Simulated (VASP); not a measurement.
Data:

```
Bi
1.0
    4.27428    -2.29326     0.01087
    4.27428     2.29326     0.01087
    3.00939     0.00000     3.78031
Bi
2
Cartesian
  2.70579   0.00000   0.89008
  8.85216   0.00000   2.91196
```

All values below come from PBE GGA, VASP's PBE PAW potentials (set 64) (plane waves; VASP 6.6.1). Run with 480 eV cut-off, 10×10×10 Γ-centred mesh, first-order Methfessel-Paxton smearing of 0.10 eV, potentials Bi_d.

Task: Which forces act on the atoms, in eV/Å?

Result: 
```
atom      Fx     Fy      Fz
----  ------  -----  ------
Bi1   -0.065  0.000   0.016
Bi2    0.065  0.000  -0.016
```

Task: Give the stress tensor in GPa (positive for a compressed cell).

Result: 
```
-0.49   0.00   0.22
 0.00  -0.11   0.00
 0.22   0.00  -0.22
```
The pressure is its mean diagonal, -0.27 GPa.

The compound is Bi in the a7 structure. This cell was strained or had an atom moved on purpose.
